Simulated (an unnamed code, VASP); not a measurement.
# Be4Zn7Te4Se7 (ZnSe (14) / BeTe (8)) in two plane-wave programs, part 2 of 2

One calculation is typed for both programs; each brings its own data sets and cutoff. How far apart do they land? The structure shown is the end of the unnamed-code relaxation below.

VASP 6.6.1 and the unnamed code.

So far: Set-up; the unnamed code: relaxation, PBEsol.

## Step 3: VASP: single point, PBEsol

Level of this step: PBEsol; plane waves and PAW (Zn, Se, Be, Te) (VASP).

The same cell, functional and mesh now go to VASP, with its own data sets and cutoff.

Lines of VASP's logs that name or quote its potential files are left out.

File INCAR:

```
SYSTEM = Be4Zn7Te4Se7
PREC = Accurate
ENCUT = 400
EDIFF = 1E-06
NELM = 100
ISMEAR = 0
SIGMA = 0.01
LREAL = Auto
ALGO = Fast
GGA = PS
NBANDS = 101
LORBIT = 11
LWAVE = .FALSE.
LCHARG = .FALSE.
KPAR = 4
ISIF = 2
```

File POSCAR:

```
Be4Zn7Te4Se7
1.0
    4.0020000000      0.0000000000      0.0000000000
    0.0000000000      4.0020000000      0.0000000000
    2.0010000000      2.0010000000     30.6323106491
Zn Se Be Te
7 7 4 4
Direct
    0.9997741692      0.9997683538      0.0004520161
    0.4543104490      0.4543104490      0.0913791019
    0.9086208982      0.9086208982      0.1827582037
    0.3629313472      0.3629313472      0.2741373056
    0.8172417962      0.8172417962      0.3655164075
    0.2715522454      0.2715522454      0.4568955093
    0.7259538384      0.7259490023      0.5481013792
    0.4770718219      0.9770714302      0.0458556727
    0.9314656736      0.4314656736      0.1370686528
    0.3857761227      0.8857761226      0.2284477547
    0.8400865718      0.3400865718      0.3198268565
    0.2943970208      0.7943970208      0.4112059584
    0.7487074698      0.2487074698      0.5025850603
    0.2029598569      0.7029603796      0.5940884027
    0.1842903704      0.1842934592      0.6314231928
    0.6391455438      0.6391482512      0.7217090223
    0.0939725412      0.0939750761      0.8120507431
    0.5487166637      0.5487201949      0.9025577360
    0.6616702149      0.1616698378      0.6766647363
    0.1165534579      0.6165524633      0.7668944786
    0.5713829560      0.0713826811      0.8572309770
    0.0264223430      0.5264213781      0.9471470674
```

File KPOINTS:

```
Automatic mesh
0
Gamma
6 6 1
0 0 0
```

The projector-augmented-wave data sets are Zn, Se, Be and Te (PBE family, release 64).

Launch:

```sh
mpirun -np 4 vasp_std
```

Numbers of over 12 decimals in the logs are rounded to 6 here.

What it wrote:

```text
[banner, memory and clock lines left out]
running    4 mpi-ranks, on    1 nodes
 distrk:  each k-point on    1 cores,    4 groups
 distr:  one band on    1 cores,    1 groups

 POSCAR found type information on POSCAR ZnSeBeTe
 POSCAR found :  4 types and      22 ions
|                                                                             |
|               ----> ADVICE to this user running VASP <----                  |
|                                                                             |
|     You enforced a specific xc type in the INCAR file but a different       |
|     [... a line on the potential file left out ...]
|     I HOPE YOU KNOW WHAT YOU ARE DOING!                                     |
|                                                                             |

 LDA part: xc-table for (Slater+PW92), standard interpolation
|                                                                             |
|           W    W    AA    RRRRR   N    N  II  N    N   GGGG   !!!           |
|           W    W   A  A   R    R  NN   N  II  NN   N  G    G  !!!           |
|           W    W  A    A  R    R  N N  N  II  N N  N  G       !!!           |
|           W WW W  AAAAAA  RRRRR   N  N N  II  N  N N  G  GGG   !            |
|           WW  WW  A    A  R   R   N   NN  II  N   NN  G    G                |
|           W    W  A    A  R    R  N    N  II  N    N   GGGG   !!!           |
|                                                                             |
|     Your reciprocal lattice and k-lattice belong to different lattice       |
|     classes:                                                                |
|                                                                             |
|        The reciprocal lattice is body-centered tetragonal,                  |
|        whereas your k-lattice is base-centered monoclinic.                  |
|                                                                             |
|     Results are often still useful ...                                      |
|                                                                             |

 POSCAR, INCAR and KPOINTS ok, starting setup
 FFT: planning ... GRIDC
 FFT: planning ... GRID_SOFT
 FFT: planning ... GRID
 WAVECAR not read
 entering main loop
       N       E                     dE             d eps       ncg     rms          rms(c)
DAV:   1     0.108038162281E+04    0.10804E+04   -0.56461E+04  4040   0.133E+03
DAV:   2     0.841110822350E+02   -0.99627E+03   -0.94280E+03  4088   0.331E+02
DAV:   3    -0.746421390319E+02   -0.15875E+03   -0.15447E+03  4574   0.133E+02
DAV:   4    -0.828218104745E+02   -0.81797E+01   -0.81212E+01  4800   0.298E+01
DAV:   5    -0.829742137510E+02   -0.15240E+00   -0.15210E+00  5120   0.408E+00    0.150E+01
RMM:   6    -0.805152281798E+02    0.24590E+01   -0.79676E+00  4634   0.110E+01    0.113E+01
RMM:   7    -0.802171430104E+02    0.29809E+00   -0.24659E+00  4805   0.571E+00    0.346E+00
RMM:   8    -0.802450787001E+02   -0.27936E-01   -0.62487E-01  4951   0.230E+00    0.109E+00
RMM:   9    -0.802200980820E+02    0.24981E-01   -0.12054E-01  4748   0.156E+00    0.854E-01
RMM:  10    -0.802173420464E+02    0.27560E-02   -0.27834E-02  4982   0.746E-01    0.234E-01
RMM:  11    -0.802177427271E+02   -0.40068E-03   -0.43045E-03  4997   0.205E-01    0.901E-02
RMM:  12    -0.802178572885E+02   -0.11456E-03   -0.11511E-03  4953   0.141E-01    0.485E-02
RMM:  13    -0.802178854629E+02   -0.28174E-04   -0.78532E-04  4867   0.101E-01    0.366E-02
RMM:  14    -0.802178475426E+02    0.37920E-04   -0.14075E-04  4798   0.477E-02    0.221E-02
RMM:  15    -0.802178478177E+02   -0.27514E-06   -0.44271E-05  4934   0.225E-02    0.114E-02
RMM:  16    -0.802178487629E+02   -0.94520E-06   -0.90759E-06  4725   0.101E-02
   1 F= -.80217849E+02 E0= -.80217849E+02  d E =-.139312E-38
```

Hardware: 4 MPI ranks of Intel Xeon 6975P-C (Granite Rapids), shared host.

Parts of OUTCAR (step 3):

```text
ion  position               nearest neighbor table
   1  1.000  1.000  0.000-   8 2.44   8 2.44  22 2.58  22 2.58
   2  0.454  0.454  0.091-   8 2.44   8 2.44   9 2.44   9 2.44
   3  0.909  0.909  0.183-   9 2.44   9 2.44  10 2.44  10 2.44
   4  0.363  0.363  0.274-  10 2.44  11 2.44  11 2.44  10 2.44
   5  0.817  0.817  0.366-  12 2.44  12 2.44  11 2.44  11 2.44
   6  0.272  0.272  0.457-  12 2.44  12 2.44  13 2.44  13 2.44
   7  0.726  0.726  0.548-  13 2.44  13 2.44  14 2.45  14 2.45
   8  0.477  0.977  0.046-   1 2.44   1 2.44   2 2.44   2 2.44
   9  0.931  0.431  0.137-   2 2.44   3 2.44   2 2.44   3 2.44
  10  0.386  0.886  0.228-   4 2.44   4 2.44   3 2.44   3 2.44
  11  0.840  0.340  0.320-   4 2.44   4 2.44   5 2.44   5 2.44
  12  0.294  0.794  0.411-   5 2.44   6 2.44   5 2.44   6 2.44
  13  0.749  0.249  0.503-   7 2.44   7 2.44   6 2.44   6 2.44
  14  0.203  0.703  0.594-  15 2.30  15 2.30   7 2.45   7 2.45
  15  0.184  0.184  0.631-  14 2.30  14 2.30  19 2.43  19 2.43
  16  0.639  0.639  0.722-  19 2.43  19 2.43  20 2.43  20 2.43
  17  0.094  0.094  0.812-  20 2.43  20 2.43  21 2.43  21 2.43
  18  0.549  0.549  0.903-  22 2.42  22 2.42  21 2.44  21 2.44
  19  0.662  0.162  0.677-  16 2.43  16 2.43  15 2.43  15 2.43
  20  0.117  0.617  0.767-  17 2.43  17 2.43  16 2.43  16 2.43
  21  0.571  0.071  0.857-  17 2.43  17 2.43  18 2.44  18 2.44
  22  0.026  0.526  0.947-  18 2.42  18 2.42   1 2.58   1 2.58

  LATTYP: Found a body centered tetragonal cell.
 ALAT       =     4.0020000000
 C/A-ratio  =    15.3085010740

 Subroutine GETGRP returns: Found  2 space group operations
 (whereof  2 operations were pure point group operations)

The static configuration has the point symmetry C_1h.

 Found     20 irreducible k-points:

   k-points           NKPTS =     20   k-points in BZ     NKDIM =     20   number of bands    NBANDS=    101

   dimension x,y,z NGX =    28 NGY =   28 NGZ =  210
   dimension x,y,z NGXF=    56 NGYF=   56 NGZF=  420

   ENCUT  =  400.0 eV  29.40 Ry    5.42 a.u.   6.53  6.53 50.17*2*pi/ulx,y,z

   NELECT =     158.0000    total number of electrons

 k-points in reciprocal lattice and weights: Automatic mesh
   0.00000000  0.00000000  0.00000000       0.028
   0.16666667  0.00000000  0.00000000       0.056
   0.33333333  0.00000000  0.00000000       0.056
   0.50000000  0.00000000  0.00000000       0.028
   0.00000000  0.16666667  0.00000000       0.056
   0.16666667  0.16666667  0.00000000       0.056
   0.33333333  0.16666667  0.00000000       0.056
   0.50000000  0.16666667  0.00000000       0.056
  -0.33333333  0.16666667  0.00000000       0.056
[...]
0.33333333  0.50000000  0.00000000       0.056
   0.50000000  0.50000000  0.00000000       0.028

 average (electrostatic) potential at core
       1 -35.7786       2 -35.7590       3 -35.7436       4 -35.7399       5 -35.7398
       6 -35.7434       7 -35.7500       8 -54.7931       9 -54.7466      10 -54.7422
      11 -54.7405      12 -54.7415      13 -54.7469      14 -54.7859      15 -36.9686
      16 -36.7016      17 -36.7027      18 -36.7288      19 -90.4092      20 -90.4272
      21 -90.4259      22 -90.3993

 E-fermi :   3.3105

 k-point     1 :       0.0000    0.0000    0.0000
  band No.  band energies     occupation
    ...
     75       2.5311      2.00000
     76       2.5343      2.00000
     77       2.9165      2.00000
     78       2.9991      2.00000
     79       3.2206      2.00000
     80       4.3815      0.00000
     81       4.9812      0.00000
     82       5.1736      0.00000
     83       5.3090      0.00000
     84       5.5659      0.00000
    ...

 k-point     2 :       0.1667    0.0000    0.0000
  band No.  band energies     occupation
    ...
     75       2.4459      2.00000
     76       2.4897      2.00000
     77       2.5911      2.00000
     78       2.7299      2.00000
     79       3.1608      2.00000
     80       5.1892      0.00000
     81       5.3828      0.00000
     82       5.4532      0.00000
     83       5.7105      0.00000
     84       5.9329      0.00000
    ...

 k-point     3 :       0.3333    0.0000    0.0000
  band No.  band energies     occupation
    ...
     75       2.1332      2.00000
     76       2.2005      2.00000
     77       2.2239      2.00000
     78       2.3272      2.00000
     79       2.9532      2.00000
     80       5.4371      0.00000
     81       5.4993      0.00000
     82       5.7688      0.00000
     83       5.9253      0.00000
     84       5.9671      0.00000
    ...

  Total       -0.8623725     -1.1940068      1.1488569      0.0000000      0.0087958      0.0000000
  in kB       -2.8162521     -3.8992713      3.7518250      0.0000000      0.0287243      0.0000000
  external PRESSURE =      -0.9878995 kB  Pullay stress =       0.0000000 kB

  energy-cutoff  :      400.00
  volume of cell :      490.61
      direct lattice vectors                 reciprocal lattice vectors
     4.002000000  0.000000000  0.000000000     0.249875062  0.000000000 -0.016322634
     0.000000000  4.002000000  0.000000000     0.000000000  0.249875062 -0.016322634
     2.001000000  2.001000000 30.632310649     0.000000000  0.000000000  0.032645268

 POSITION                                       TOTAL-FORCE (eV/Angst)
 -----------------------------------------------------------------------------------
      4.00200      4.00198      0.01385        -0.000000      0.000418     -0.024843
      2.00100      2.00100      2.79915        -0.000000     -0.000864      0.046428
      4.00200      4.00200      5.59831         0.000000      0.000586      0.002724
      2.00100      2.00100      8.39746         0.000000     -0.001609      0.001837
      4.00200      4.00200     11.19661         0.000000      0.001546     -0.002126
      2.00100      2.00100     13.99577         0.000000     -0.001869     -0.002665
      4.00202      4.00200     16.78961         0.000000      0.002691     -0.009332
      2.00100      4.00200      1.40467         0.000000      0.001772      0.008955
      4.00200      2.00100      4.19873         0.000000      0.002241     -0.000575
      2.00100      4.00200      6.99788         0.000000     -0.003106     -0.002976
      4.00200      2.00100      9.79704         0.000000     -0.003733     -0.007867
      2.00100      4.00200     12.59619         0.000000     -0.000466      0.004350
      4.00200      2.00100     15.39534        -0.000000     -0.001373     -0.020828
      2.00102      4.00202     18.19830         0.000000      0.003803      0.020689
      2.00101      2.00102     19.34195         0.000000      0.000320     -0.013277
      4.00200      4.00201     22.10761         0.000000     -0.000129      0.005002
      2.00099      2.00100     24.87499         0.000000     -0.000822      0.001596
      4.00198      4.00200     27.64743         0.000000      0.000742      0.004975
      4.00201      2.00101     20.72780        -0.000000     -0.002335     -0.007914
      2.00100      4.00200     23.49175         0.000000     -0.001056     -0.006345
      4.00199      2.00099     26.25897        -0.000000     -0.001723      0.000999
      2.00098      4.00198     29.01330         0.000000      0.004966      0.001192
 -----------------------------------------------------------------------------------
    total drift:                               -0.003802     -0.009556     -0.009875

  FREE ENERGIE OF THE ION-ELECTRON SYSTEM (eV)
  ---------------------------------------------------
  free  energy   TOTEN  =       -80.2178487629 eV

  energy  without entropy=      -80.2178487629  energy(sigma->0) =      -80.21784876

 total charge
# of ion       s       p       d       tot
------------------------------------------
    1        0.559   0.479   9.773  10.810
    2        0.543   0.464   9.785  10.791
    3        0.542   0.462   9.784  10.788
    4        0.541   0.462   9.784  10.788
    5        0.541   0.462   9.784  10.788
    6        0.542   0.462   9.785  10.788
    7        0.543   0.464   9.784  10.791
    8        1.437   2.419   0.033   3.890
    9        1.438   2.420   0.032   3.890
   10        1.437   2.420   0.032   3.889
   11        1.437   2.420   0.032   3.889
   12        1.437   2.420   0.032   3.889
   13        1.437   2.422   0.032   3.891
   14        1.433   2.432   0.029   3.895
   15        0.361   0.543   0.000   0.904
   16        0.372   0.577   0.000   0.949
   17        0.372   0.576   0.000   0.948
   18        0.373   0.575   0.000   0.948
   19        1.333   2.146   0.032   3.512
   20        1.333   2.140   0.033   3.506
   21        1.333   2.138   0.033   3.505
   22        1.338   2.131   0.033   3.502
--------------------------------------------------
tot         20.685  31.036  68.832 120.553

[... 3 further parts left out ...]
```

The run ends at a pressure of -0.10 GPa, with forces up to 0.046 eV/Å.

## Step 4: Differences

Known differences besides the potentials themselves: fixed occupations in the unnamed code, narrow Gaussian smearing in VASP; the data sets hold 268 valence electrons in the unnamed code (default PAW (the set named soft_2) files) and 158 in VASP; the cutoff is 420 eV in the unnamed code and 400 eV in VASP (PREC = Accurate, projectors in real space); the unnamed code makes its cores anew for this functional, VASP keeps those of its PBE data sets; VASP leaves aspherical gradient terms in its spheres out (LASPH is not set), the unnamed code keeps them. Total energies have different zeros and are not compared.

Compared:

| quantity | unnamed code | VASP | difference |
| --- | --- | --- | --- |
| gap on the k mesh (eV) | 1.162 | 1.161 | +0.001 |

At this near-relaxed geometry the largest component of a force difference is 16 meV/Å. A gap on the mesh is an upper bound, since the band edges may lie between its points.

## Step 5: What came out

| Property | Result |
| --- | --- |
| difference in gap on the k mesh (single point, PBEsol) | 1.0e-3 eV |

In words: The difference in gap on the k mesh is 1.0e-3 eV (single point, PBEsol), within the 0.08 eV picked in this series as the mark of a large difference. Such differences can come from data sets, numerical settings and the points named under the comparisons, not from the functional's error against experiment.

[Lines on the potential files, build, host, timing and source positions are cut from VASP's logs without a mark.]

[Logs are printed without paths, hosts, clocks, repeated set-up lines and the standing remarks that a program may print on its own settings, such as how far it seeks lower states.]

[Hosts, paths, dates, database ids (printed as entryN), source tags and the programs' standing remarks are cut or masked in the printed files.]
